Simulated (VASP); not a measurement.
Data:

```
MoSe2
1.0
    1.62511    -2.81477     0.00000
    1.62511     2.81477     0.00000
    0.00000     0.00000    12.70508
Mo Se
2 4
Direct
  0.33333   0.66667   0.25000
  0.66667   0.33333   0.75000
  0.33333   0.66667   0.88072
  0.66667   0.33333   0.38072
  0.66667   0.33333   0.11928
  0.33333   0.66667   0.61928
```

Calculation: LDA (Ceperley-Alder, Perdew-Zunger), VASP's LDA PAW potentials (set 64) (plane waves; VASP 6.6.1). Settings: 400 eV cut-off, 8×8×2 Γ-centred mesh, Gaussian smearing of 0.010 eV, potentials Mo_sv Se.

The dielectric response may not be converged in the k-mesh; for small gaps it tends to come out too large.

Q: The job: MoSe₂ (2H layered), 6 atoms, LDA, DFPT for ε and Born charges (no phonon modes), 400 eV, 8×8×2 Γ-centred mesh. Roughly how much core time does it take on a busy server core?

A: About 8 core-minutes (one run on a shared machine, a rough figure). It had 20 irreducible k-points, 31 bands, up to 2126 plane waves and 156 electronic steps.

The compound is MoSe2 in the 2H layered structure. It was relaxed first.
